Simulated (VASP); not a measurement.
AlP (zinc blende): the formation energy from VASP (plane waves, PAW) at several levels of theory. The references are fcc aluminium and black phosphorus at the same level; no temperature or zero-point terms are added.  Without a dispersion term (here PBEsol), distances and binding between the layers of the black phosphorus reference are unreliable, and so is what depends on them.

```json
[
 {"level": "PBEsol", "formation energy (eV/atom)": "-0.570"},
 {"level": "PBE-D3(BJ)", "formation energy (eV/atom)": "-0.574"},
 {"level": "PBE-D4", "formation energy (eV/atom)": "-0.578"}
]
```

The cell of the PBEsol run:

```
AlP
1.0
    0.00000     2.73561     2.73561
    2.73561     0.00000     2.73561
    2.73561     2.73561     0.00000
Al P
1 1
Direct
  0.00000   0.00000   0.00000
  0.25000   0.25000   0.25000
```

Only levels that ran to the end are used. Left out are those held back, those with too coarse a band path, GW runs whose mesh misses a band edge, hybrids' fits of cells that aren't cubic and levels without matching references; a question may draw on a part of the rest.
